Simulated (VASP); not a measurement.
```yaml
crystal:
  lattice:
    - [1.82314, -3.15777, 0.00000]
    - [1.82314, 3.15777, 0.00000]
    - [0.00000, 0.00000, 5.49657]
  atoms:
    - { symbol: Mn, position: [0.00000, 0.00000, 0.50000], spin: 2.9 }
    - { symbol: Mn, position: [0.00000, 0.00000, 0.00000], spin: 2.9 }
    - { symbol: As, position: [0.34917, 0.65083, 0.25000], spin: -0.1 }
    - { symbol: As, position: [0.66667, 0.33333, 0.75000], spin: -0.1 }
```

These are PBE GGA, VASP's PBE PAW potentials (set 64) (plane waves; VASP) values and carry that method's errors. Settings: 480 eV cut-off, 10×10×6 Γ-centred mesh, first-order Methfessel-Paxton smearing of 0.10 eV, potentials Mn_pv As.

Q: What does the run give for the cell moment, energy per atom (σ→0), largest force, band gap (on the k-mesh) with the smallest direct gap where there is one?

A: 
```json
{
  "band gap (on the k-mesh)": "none (metal, semimetal or under 0.01 eV)",
  "cell_moment": "5.57 μB",
  "energy per atom (σ→0)": "-7.059 eV/atom",
  "largest_force": "0.721 eV/Å"
}
```

Q: Give the moment on each site (PAW-sphere projection).

A: 
| site | moment (μB) |
|---|---|
| Mn1 | 2.86 |
| Mn2 | 2.86 |
| As3 | -0.12 |
| As4 | -0.12 |

The compound is MnAs in the NiAs type structure. This cell was strained or had an atom moved on purpose.
